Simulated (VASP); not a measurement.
Consider the following.

```xyz
2
Lattice="0.0000 3.2850 3.2850 3.2850 0.0000 3.2850 3.2850 3.2850 0.0000" Properties=species:S:1:pos:R:3 pbc="T T T"
Sn     0.0101    -0.0592     0.0230
Sn     1.6324     1.7017     1.6195
```

Computed with PBE GGA, VASP's PBE PAW potentials (set 64) (plane waves; VASP). Settings: 300 eV cut-off, 6×6×6 Γ-centred mesh, Fermi-Dirac smearing of 0.10 eV, potentials Sn_d.

At this cut-off the stress carries a Pulay error, which pulls relaxed volumes low.

### Question
What does the run give for the energy per atom (σ→0), pressure, largest force?

### Answer

| Property | Value |
|---|---|
| energy per atom (σ→0) | -3.796 eV/atom |
| pressure | 1.59 GPa |
| largest force | 0.848 eV/Å |

The absolute energy has meaning only against runs of the same code, potentials and settings.

The structure comes from a computed database's Sn entry; how it stands against other phases isn't given here. The cell was not relaxed at this level, atoms are displaced from their ideal sites.
